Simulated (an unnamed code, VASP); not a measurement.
# Cross-check of Si7Ge17 (generalised stacking fault on (111) (glide set) of a Ge-Si solid solution) between VASP and the unnamed code

Aim: how closely do two programs agree when they are given the same cell, functional and k mesh? The cell is taken from a series of runs on this material, whose earlier steps may have relaxed, scaled, displaced or heated it; both programs get it as it stands.

Main program and level: unnamed code; plane waves, with VASP 6.6.1 beside it; r2SCAN.

## 1. Set-up

The cell holds 72 atoms: 51 Ge and 21 Si. Its edges and angles: a = 6.849 Å, b = 11.862 Å, c = 19.571 Å, α = 90.0°, β = 90.0°, γ = 90.0°. As first built, before any earlier steps moved the atoms or strained the cell (in the runner's words): diamond-structure Ge (a = 5.5919 A), cell with z along [111], 1 x 3 x 2 periods; the third cell vector is tilted by 0.000 of 1/2[11-2] and lengthened by 0.2 A, so the cell holds one fault (glide set); displaced by a Gaussian of 0.01 A; 21 of 72 Ge sites given to Si at random (lattice constant by Vegard's rule between Ge and Si). The structure's axis is c.

## 2. The unnamed code: single point, r2SCAN

The unnamed code runs on its default PAW (the set named soft_2) files.

A single point takes one fixed geometry, so differences don't come from the geometry; what else differs is listed under the comparison.

input.yaml reads:

```yaml
crystal:
  lattice:
    - [6.84865, 0.0, 0.0]
    - [0.0, 11.86221, 0.0]
    - [0.0, 0.0, 19.57091]
  atoms:
    - { symbol: Ge, position: [0.49851, 0.16762, 0.0209] }
    - { symbol: Ge, position: [0.49827, 0.16677, 0.14499] }
    - { symbol: Ge, position: [0.8325, 0.16683, 0.18546] }
    - { symbol: Si, position: [0.83161, 0.16645, 0.30862] }
    - { symbol: Si, position: [0.00077, 0.00021, 0.02095] }
    - { symbol: Ge, position: [0.99982, 0.99899, 0.14373] }
    - { symbol: Si, position: [0.33101, 0.9999, 0.18511] }
    - { symbol: Ge, position: [0.33096, 0.00087, 0.31042] }
    - { symbol: Ge, position: [0.66644, 0.00085, 0.35052] }
    - { symbol: Si, position: [0.66581, 0.00022, 0.47445] }
    - { symbol: Si, position: [0.50027, 0.50021, 0.02067] }
    - { symbol: Si, position: [0.50271, 0.49971, 0.14401] }
    - { symbol: Ge, position: [0.83222, 0.50021, 0.18627] }
    - { symbol: Ge, position: [0.832, 0.49976, 0.30857] }
    - { symbol: Si, position: [0.00032, 0.3347, 0.02084] }
    - { symbol: Ge, position: [0.99921, 0.33449, 0.14516] }
    - { symbol: Ge, position: [0.33316, 0.33224, 0.186] }
    - { symbol: Si, position: [0.33238, 0.33256, 0.30957] }
    - { symbol: Ge, position: [0.66652, 0.33365, 0.35017] }
    - { symbol: Si, position: [0.66538, 0.33388, 0.47416] }
    - { symbol: Ge, position: [0.16441, 0.16623, 0.35066] }
    - { symbol: Ge, position: [0.16515, 0.16713, 0.47498] }
    - { symbol: Si, position: [0.49979, 0.1674, 0.51569] }
    - { symbol: Si, position: [0.5029, 0.16727, 0.63986] }
    - { symbol: Ge, position: [0.83306, 0.16585, 0.68014] }
    - { symbol: Si, position: [0.83346, 0.16518, 0.80394] }
    - { symbol: Ge, position: [0.99917, 0.00054, 0.51573] }
    - { symbol: Ge, position: [0.99719, 0.0006, 0.63968] }
    - { symbol: Si, position: [0.33152, 0.99973, 0.68087] }
    - { symbol: Ge, position: [0.3344, 0.99954, 0.80449] }
    - { symbol: Ge, position: [0.66631, 0.00194, 0.84568] }
    - { symbol: Si, position: [0.66702, 0.99883, 0.96892] }
    - { symbol: Ge, position: [0.49978, 0.83278, 0.0208] }
    - { symbol: Si, position: [0.50131, 0.83254, 0.14464] }
    - { symbol: Ge, position: [0.83281, 0.83283, 0.18601] }
    - { symbol: Ge, position: [0.8353, 0.83216, 0.30854] }
    - { symbol: Ge, position: [0.00344, 0.66635, 0.02112] }
    - { symbol: Ge, position: [0.00044, 0.66772, 0.14416] }
    - { symbol: Ge, position: [0.33251, 0.6677, 0.18586] }
    - { symbol: Ge, position: [0.33479, 0.66774, 0.30956] }
    - { symbol: Ge, position: [0.66653, 0.66586, 0.35072] }
    - { symbol: Ge, position: [0.66902, 0.66727, 0.47475] }
    - { symbol: Ge, position: [0.16387, 0.50185, 0.35025] }
    - { symbol: Ge, position: [0.16383, 0.49947, 0.47455] }
    - { symbol: Ge, position: [0.50213, 0.50011, 0.51615] }
    - { symbol: Ge, position: [0.49682, 0.50034, 0.63859] }
    - { symbol: Ge, position: [0.8339, 0.49929, 0.68116] }
    - { symbol: Ge, position: [0.83274, 0.50134, 0.80385] }
    - { symbol: Si, position: [0.00029, 0.33334, 0.51632] }
    - { symbol: Si, position: [0.00026, 0.33322, 0.63928] }
    - { symbol: Ge, position: [0.33319, 0.33457, 0.67984] }
    - { symbol: Ge, position: [0.33089, 0.33329, 0.80468] }
    - { symbol: Ge, position: [0.6674, 0.33334, 0.84557] }
    - { symbol: Ge, position: [0.66552, 0.3334, 0.96947] }
    - { symbol: Ge, position: [0.16645, 0.16743, 0.8461] }
    - { symbol: Ge, position: [0.16845, 0.16669, 0.96899] }
    - { symbol: Ge, position: [0.16531, 0.83276, 0.34939] }
    - { symbol: Ge, position: [0.16512, 0.83322, 0.47452] }
    - { symbol: Ge, position: [0.4981, 0.83287, 0.51494] }
    - { symbol: Ge, position: [0.498, 0.83405, 0.63959] }
    - { symbol: Ge, position: [0.83477, 0.83473, 0.68029] }
    - { symbol: Ge, position: [0.83388, 0.83299, 0.80497] }
    - { symbol: Ge, position: [0.99876, 0.66637, 0.51505] }
    - { symbol: Ge, position: [0.99982, 0.66774, 0.63969] }
    - { symbol: Ge, position: [0.33302, 0.66596, 0.68025] }
    - { symbol: Ge, position: [0.33404, 0.66689, 0.80435] }
    - { symbol: Ge, position: [0.66667, 0.66607, 0.84572] }
    - { symbol: Si, position: [0.66743, 0.66567, 0.96911] }
    - { symbol: Si, position: [0.16546, 0.4992, 0.8467] }
    - { symbol: Si, position: [0.16862, 0.50099, 0.96973] }
    - { symbol: Ge, position: [0.16741, 0.83368, 0.84522] }
    - { symbol: Si, position: [0.16589, 0.83374, 0.969] }
kpoints:
  mp_grid: { grid: [2, 1, 1] }
hamiltonian:
  xc: r2scan
scf:
  occupations: { method: gaussian, width: 0.05 }
output:
  forces: true
  stress: true
  populations: intrinsic
  dos:
    method: { smearing: { sigma: 0.1 } }
    de: 0.1
    projected: { site_lists: { Ge: [Ge], Si: [Si] } }
  eigenvalues: true
  write_density: true
  write_potential: true
  volumetric_format: npy
```

Run with:

```bash
dft run input.yaml --threads 8 --pin off --max-ram 15872MiB --backend cpu --events-out ev --progress --plain --runs-dir out
```

Numbers of over 12 decimals in the logs are rounded to 6 here.

Output:

```text
Engine: dft, aarch64-unknown-linux-gnu
Pseudopotentials: kind: paw
Pseudopotential: Ge, paw, valence charge 14, recommended cutoff 500 eV (meta_gga), Ge.paw
Pseudopotential: Si, paw, valence charge 4, recommended cutoff 500 eV (meta_gga), Si.paw
Functional definition: r2SCAN
  parameter k0 = 0.174
  parameter k1 = 0.065
  parameter a1 = 4.9479
  exchange = r2scan_x(k0 = k0, k1 = k1, a1 = a1)
  correlation = r2scan_c
Crystal: 72 atoms, lattice volume = 1589.943 Å³
Basis set: ecut = 500 eV, 40385 PW (Γ), exchange–correlation on 200×360×576 points (64 copies of the dense FFT grid, shifted against one another)
Bands: 479, of which v1, the nominal top of the filled ones, is band 399 counted from 1 (398 counted from 0)
Symmetry: 1 space group operations
Space group: P1 (ITA 1), of the structure as read, at distance tolerance 1.2e-4 Å
k-points: 2
Non-local potential: Ge, projectors of the file, l = 0: 2, l = 1: 2, l = 2: 3, l = 3: 1
Non-local potential: Si, projectors of the file, l = 0: 2, l = 1: 2, l = 2: 2
PAW form: soft (Blöchl's): semilocal exchange-correlation on the pseudo side does not see the compensation charge
PAW frozen core: Ge, regenerated for the run's functional (the file was generated under x = pbe(κ = 0.804, μ = 0.219515), c = pbe(β = 0.066725))
PAW frozen core: Si, regenerated for the run's functional (the file was generated under x = pbe(κ = 0.804, μ = 0.219515), c = pbe(β = 0.066725))
PAW one-centre angular grid: Ge, 590 points (default); XC on 160 Gauss nodes
PAW one-centre angular grid: Si, 302 points (default); XC on 160 Gauss nodes
Initial density: superposition of atomic densities (neutral atoms: chi_scale 0, normalization atom), corrected by the library's trained network
Initial wavefunctions: pseudopotential atomic-orbital guess
Functional: x = r2scan, c = r2scan; τ floored in thin density (d = 2e-4 eV/Å³)
SCF iter   1: F=—  HF=-232861.084425 eV  |F-HF|=—  |Δ(HF+E_count)|=         —  Δρ=7.05e-3  dr2=6.67e-1  dr2_τ=2.33e-1  ethr=1.77e-3  ⟨swp⟩=5.5  Hψ=3449  notcnv=0  defer=51
preconditioner: auto → Resta (q_TF=auto, 2.432 Å⁻¹)  ε∞=2.5  [insulator: Δε(μ)=0.541 eV  Ē_g=21.226 eV  σ=0.050 eV  W_gap=1.00  n_scr=382 (ndim 8)  ℏωp=26.3 eV  f_vac=0.026  D(μ)=0.00/eV (n_scr^D=0)  ε∞_Penn≈2.5]
SCF iter   2: F=—  HF=-232861.464780 eV  |F-HF|=—  |Δ(HF+E_count)|=   3.80e-1  Δρ=2.59e-3  dr2=1.58e-1  dr2_τ=1.20e-3  ethr=8.36e-5  ⟨swp⟩=2.0  Hψ=1917  notcnv=0  defer=143
SCF iter   3: F=—  HF=-232861.457342 eV  |F-HF|=—  |Δ(HF+E_count)|=   7.44e-3  Δρ=1.75e-3  dr2=5.87e-2  dr2_τ=2.26e-4  ethr=1.98e-5  ⟨swp⟩=2.0  Hψ=996  notcnv=0  defer=143
SCF iter   4: F=—  HF=-232861.462074 eV  |F-HF|=—  |Δ(HF+E_count)|=   4.73e-3  Δρ=1.05e-3  dr2=4.68e-2  dr2_τ=9.86e-5  ethr=7.36e-6  ⟨swp⟩=2.0  Hψ=1022  notcnv=0  defer=143
SCF iter   5: F=—  HF=-232861.457743 eV  |F-HF|=—  |Δ(HF+E_count)|=   4.33e-3  Δρ=2.55e-4  dr2=1.78e-3  dr2_τ=6.41e-6  ethr=5.86e-6  ⟨swp⟩=1.5  Hψ=1036  notcnv=0  defer=143
SCF iter   6: F=—  HF=-232861.457672 eV  |F-HF|=—  |Δ(HF+E_count)|=   7.15e-5  Δρ=7.30e-5  dr2=1.59e-4  dr2_τ=8.94e-7  ethr=2.23e-7  ⟨swp⟩=2.0  Hψ=1453  notcnv=0  defer=143
SCF iter   7: F=—  HF=-232861.457700 eV  |F-HF|=—  |Δ(HF+E_count)|=   2.88e-5  Δρ=2.42e-5  dr2=1.82e-5  dr2_τ=1.42e-7  ethr=1.99e-8  ⟨swp⟩=2.5  Hψ=1613  notcnv=0  defer=143
SCF iter   8: F=—  HF=-232861.457577 eV  |F-HF|=—  |Δ(HF+E_count)|=   1.23e-4  Δρ=9.97e-6  dr2=7.57e-6  dr2_τ=2.27e-8  ethr=2.28e-9  ⟨swp⟩=2.0  Hψ=1091  notcnv=0  defer=143
SCF iter   9: F=—  HF=-232861.457578 eV  |F-HF|=—  |Δ(HF+E_count)|=   5.98e-7  Δρ=4.73e-6  dr2=2.14e-6  dr2_τ=5.08e-9  ethr=9.49e-10  ⟨swp⟩=2.0  Hψ=981  notcnv=0  defer=143
SCF iter  10: F=—  HF=-232861.457578 eV  |F-HF|=—  |Δ(HF+E_count)|=   1.19e-8  Δρ=2.61e-6  dr2=1.18e-7  dr2_τ=1.13e-9  ethr=2.68e-10  ⟨swp⟩=2.0  Hψ=977  notcnv=0  defer=143
SCF iter  11: F=-232861.457578 eV  HF=-232861.457578 eV  |F-HF|=8.53e-9  |Δ(HF+E_count)|=   8.48e-8  Δρ=9.84e-7  dr2=2.72e-8  dr2_τ=1.57e-10  ethr=1.25e-11  ⟨swp⟩=14.0  Hψ=6311  notcnv=0
SCF 1 converged in 11 iterations: F = -232861.457578 eV  dr2 = 2.72e-8
  greatest PAW one-centre occupation: 0.998 electrons in one spin orbital (limit 2), on the Ge atom at site 60 (counted from 0), in its partial waves of l = 2
SCF converged after 11 iterations
Free energy (F): -232861.457578 eV
Harris-Foulkes:  -232861.457578 eV  (|F-HF|=8.53e-9)
Internal energy: -232861.457578 eV  (E = F + TS)
E sigma→0 (E₀):  -232861.457578 eV
Fermi energy:    8.159281 eV
--- Per-component energies (eV) ---
  E_band       = -8318.171497
  E_kinetic    = 6511.466194
  E_local      = -146065.694594  (includes V_loc(G=0)·N_el)
  E_nonlocal   = 21957.636668
  E_hartree    = 65123.412872
  E_xc         = -4602.504736
  E_vxc        = -4502.888906  (∫ρ·V_xc dr)
  E_paw        = -114669.414457  (= ΣΔE_a)
  E_vpaw       = -16699.923102  (= ΣTr[D̂ρ^β])
[...]
k-point 1: bands = [... 395 lower, 6.5051, 6.5104, 7.0098, 7.0579, 8.8875, 8.9048, 9.0189, 9.0280, ... 76 higher]
--- intrinsic populations: 72 sites ---
  site symbol       q [e]
     0     Ge     14.0297
     1     Ge     14.0107
     2     Ge     14.0156
     3     Si      3.9021
     4     Si      3.9688
     5     Ge     14.0419
     6     Si      3.9304
     7     Ge     14.0222
     8     Ge     14.0525
     9     Si      3.9311
    10     Si      3.9966
    11     Si      3.9247
    12     Ge     14.0179
    13     Ge     13.9934
    14     Si      3.9516
    15     Ge     14.0129
    16     Ge     14.0462
    17     Si      3.9068
    18     Ge     14.0783
    19     Si      3.9550
    20     Ge     14.0479
    21     Ge     14.0463
    22     Si      3.9841
    23     Si      3.9536
[...]
64     Ge     13.9990
    65     Ge     14.0187
    66     Ge     14.0144
    67     Si      3.9473
    68     Si      3.9256
    69     Si      3.9947
    70     Ge     14.0134
    71     Si      3.9459
  spilling = 0.000000 (of n_electrons = 798.000000)
```

Wall time 76 s (8 threads of Arm Neoverse V2, shared host); peak memory 10 GiB.

## 3. VASP: single point, r2SCAN

The same cell, functional, mesh and smearing now go to VASP, with its own data sets.

Lines of VASP's logs that name or quote its potential files are left out.

INCAR reads:

```
SYSTEM = Si7Ge17
PREC = Accurate
ENCUT = 550
EDIFF = 1E-06
NELM = 120
ISMEAR = 0
SIGMA = 0.05
LREAL = Auto
ALGO = Normal
METAGGA = R2SCAN
LASPH = .TRUE.
NBANDS = 462
LORBIT = 11
LWAVE = .FALSE.
LCHARG = .FALSE.
ISIF = 2
GGA_COMPAT = .FALSE.
EFERMI = MIDGAP
LMIXTAU = .TRUE.
```

POSCAR reads:

```
Si7Ge17
1.0
    6.8486500000      0.0000000000      0.0000000000
    0.0000000000     11.8622100000      0.0000000000
    0.0000000000      0.0000000000     19.5709100000
Ge Si
51 21
Direct
    0.4985100000      0.1676200000      0.0209000000
    0.4982700000      0.1667700000      0.1449900000
    0.8325000000      0.1668300000      0.1854600000
    0.9998200000      0.9989900000      0.1437300000
    0.3309600000      0.0008700000      0.3104200000
    0.6664400000      0.0008500000      0.3505200000
    0.8322200000      0.5002100000      0.1862700000
    0.8320000000      0.4997600000      0.3085700000
    0.9992100000      0.3344900000      0.1451600000
    0.3331600000      0.3322400000      0.1860000000
    0.6665200000      0.3336500000      0.3501700000
    0.1644100000      0.1662300000      0.3506600000
    0.1651500000      0.1671300000      0.4749800000
    0.8330600000      0.1658500000      0.6801400000
    0.9991700000      0.0005400000      0.5157300000
    0.9971900000      0.0006000000      0.6396800000
    0.3344000000      0.9995400000      0.8044900000
    0.6663100000      0.0019400000      0.8456800000
    0.4997800000      0.8327800000      0.0208000000
    0.8328100000      0.8328300000      0.1860100000
    0.8353000000      0.8321600000      0.3085400000
    0.0034400000      0.6663500000      0.0211200000
    0.0004400000      0.6677200000      0.1441600000
    0.3325100000      0.6677000000      0.1858600000
    0.3347900000      0.6677400000      0.3095600000
    0.6665300000      0.6658600000      0.3507200000
    0.6690200000      0.6672700000      0.4747500000
    0.1638700000      0.5018500000      0.3502500000
    0.1638300000      0.4994700000      0.4745500000
    0.5021300000      0.5001100000      0.5161500000
    0.4968200000      0.5003400000      0.6385900000
    0.8339000000      0.4992900000      0.6811600000
    0.8327400000      0.5013400000      0.8038500000
    0.3331900000      0.3345700000      0.6798400000
    0.3308900000      0.3332900000      0.8046800000
    0.6674000000      0.3333400000      0.8455700000
    0.6655200000      0.3334000000      0.9694700000
    0.1664500000      0.1674300000      0.8461000000
    0.1684500000      0.1666900000      0.9689900000
    0.1653100000      0.8327600000      0.3493900000
    0.1651200000      0.8332200000      0.4745200000
    0.4981000000      0.8328700000      0.5149400000
    0.4980000000      0.8340500000      0.6395900000
    0.8347700000      0.8347300000      0.6802900000
    0.8338800000      0.8329900000      0.8049700000
    0.9987600000      0.6663700000      0.5150500000
    0.9998200000      0.6677400000      0.6396900000
    0.3330200000      0.6659600000      0.6802500000
    0.3340400000      0.6668900000      0.8043500000
    0.6666700000      0.6660700000      0.8457200000
    0.1674100000      0.8336800000      0.8452200000
    0.8316100000      0.1664500000      0.3086200000
    0.0007700000      0.0002100000      0.0209500000
    0.3310100000      0.9999000000      0.1851100000
    0.6658100000      0.0002200000      0.4744500000
    0.5002700000      0.5002100000      0.0206700000
    0.5027100000      0.4997100000      0.1440100000
    0.0003200000      0.3347000000      0.0208400000
    0.3323800000      0.3325600000      0.3095700000
    0.6653800000      0.3338800000      0.4741600000
    0.4997900000      0.1674000000      0.5156900000
    0.5029000000      0.1672700000      0.6398600000
    0.8334600000      0.1651800000      0.8039400000
    0.3315200000      0.9997300000      0.6808700000
    0.6670200000      0.9988300000      0.9689200000
    0.5013100000      0.8325400000      0.1446400000
    0.0002900000      0.3333400000      0.5163200000
    0.0002600000      0.3332200000      0.6392800000
    0.6674300000      0.6656700000      0.9691100000
    0.1654600000      0.4992000000      0.8467000000
    0.1686200000      0.5009900000      0.9697300000
    0.1658900000      0.8337400000      0.9690000000
```

KPOINTS reads:

```
Automatic mesh
0
Gamma
2 1 1
0 0 0
```

Potentials, in the order of the species: Ge_d and Si (PBE family, release 64).

Run with:

```bash
export OMP_NUM_THREADS=3
mpirun -np 1 vasp_std
```

Output:

```text
[banner, memory and clock lines left out]
running    1 mpi-ranks, on    1 nodes
[...]
Offloading initialized ...    1 GPUs detected
[...]
|                                                                             |
|               ----> ADVICE to this user running VASP <----                  |
|                                                                             |
|     You enforced a specific xc type in the INCAR file but a different       |
|     [... a line on the potential file left out ...]
|     I HOPE YOU KNOW WHAT YOU ARE DOING!                                     |
|                                                                             |

 LDA part: xc-table for (None), standard interpolation
 POSCAR, INCAR and KPOINTS ok, starting setup
[...]
entering main loop
       N       E                     dE             d eps       ncg     rms          rms(c)
DAV:   1     0.154612270286E+05    0.15461E+05   -0.30569E+05  1928   0.454E+03
DAV:   2     0.277671063208E+04   -0.12685E+05   -0.12330E+05  1848   0.115E+03
DAV:   3    -0.321574820149E+03   -0.30983E+04   -0.29723E+04  1848   0.322E+02
DAV:   4    -0.914545057201E+03   -0.59297E+03   -0.54843E+03  2128   0.131E+02
[...]
DAV:  16    -0.884511578285E+03    0.68220E-05   -0.11302E-05  1928   0.523E-02    0.272E-03
DAV:  17    -0.884511585043E+03   -0.67583E-05   -0.62438E-05  1760   0.313E-02    0.357E-03
DAV:  18    -0.884511585363E+03   -0.31989E-06   -0.29317E-06  1416   0.169E-02
   1 F= -.88451159E+03 E0= -.88451159E+03  d E =-.124363E-12
```

Parts of OUTCAR (step 3):

```text
 POSITION                                       TOTAL-FORCE (eV/Angst)
 -----------------------------------------------------------------------------------
      3.41412      1.98834      0.40903         0.309757     -0.462539     -1.426590
      3.41248      1.97826      2.83759        -0.124485     -0.480041     -0.125069
      5.70150      1.97897      3.62962         0.028536     -0.074356      0.348766
      6.84742     11.85023      2.81293         0.320758      0.124412     -0.241199
      2.26663      0.01032      6.07520         0.164284     -0.144684     -0.789171
      4.56421      0.01008      6.86000         0.196970      0.104928      0.295305
      5.69958      5.93360      3.64547        -0.306761      0.177459     -0.405023
      5.69808      5.92826      6.03900         0.018035      0.035499      0.154679
      6.84324      3.96779      2.84091         0.083988     -0.121662     -0.680182
      2.28170      3.94110      3.64019         0.170568      0.591049      0.290261
      4.56476      3.95783      6.85315        -0.296761     -0.440117      0.222244
      1.12599      1.97186      6.86274        -0.296226      0.507227     -0.139308
      1.13105      1.98253      9.29579         0.320617      0.330416      0.160348
      5.70534      1.96735     13.31096        -0.152361      0.577435      0.342540
[...]
-----------------------------------------------------------------------------------
    total drift:                                0.027162     -0.015195     -0.027857

  FREE ENERGIE OF THE ION-ELECTRON SYSTEM (eV)
  ---------------------------------------------------
  free  energy   TOTEN  =      -884.5115853628 eV

  energy  without entropy=     -884.5115853628  energy(sigma->0) =     -884.51158536
```

The run ends at a pressure of -0.25 GPa, with forces up to 2.0 eV/Å.

## 4. Side by side

Known differences besides the potentials themselves: VASP keeps PBE cores, the unnamed code makes them for the functional; the cutoff is 500 eV in the unnamed code and 550 eV in VASP (PREC = Accurate, projectors in real space). Total energies have different zeros and are not compared.

The two programs side by side:

```csv
quantity,unnamed code,VASP,difference
pressure (GPa),-0.31,-0.25,-0.06
gap on the k mesh (eV),0.524,0.511,+0.013
```

Forces on 10 of the 72 atoms, those with the largest forces and the largest differences (eV/Å; atoms numbered as in POSCAR):

```csv
atom,"unnamed code x, y, z","VASP x, y, z"
Ge9,"0.078, -0.119, -0.661","0.084, -0.122, -0.680"
Ge22,"-0.223, 0.107, -1.927","-0.225, 0.107, -1.943"
Ge37,"0.314, 0.307, 1.570","0.321, 0.315, 1.582"
Ge39,"-0.484, 0.105, 1.797","-0.497, 0.105, 1.806"
Ge51,"-0.054, -0.082, 0.621","-0.059, -0.083, 0.640"
Si53,"-0.253, -0.271, -1.876","-0.256, -0.277, -1.884"
Si57,"-0.285, 0.058, -0.351","-0.285, 0.058, -0.371"
Si65,"0.336, 0.202, 1.682","0.343, 0.203, 1.690"
Si69,"-0.063, -0.175, 1.626","-0.068, -0.183, 1.634"
Si72,"-0.045, 0.223, 1.573","-0.049, 0.231, 1.581"
```

The forces differ by 7.4 meV/Å r.m.s., which is 1.6 % of the r.m.s. force of 0.465 eV/Å (both taken over all components). A gap on the mesh is an upper bound, since the band edges may lie between its points.

## 5. Summary of results

| Item | Value |
| --- | --- |
| r.m.s. force difference (single point, r2SCAN) | 1.6 % of the r.m.s. force |

**Reading.** The r.m.s. force difference is 1.6 % of the r.m.s. force (single point, r2SCAN), within the 3 % picked in this series as the mark of a large difference. How closely two codes agree says nothing of how well the functional describes the real material.

[Lines on the potential files, build, host, timing and source positions are cut from VASP's logs without a mark.]

[Logs are printed without paths, hosts, clocks, repeated set-up lines and the standing remarks that a program may print on its own settings, such as how far it seeks lower states.]

[Hosts, paths, dates, database ids (printed as entryN), source tags and the programs' standing remarks are cut or masked in the printed files.]

[VASP runs that did not converge can be left out without a line of their own.]
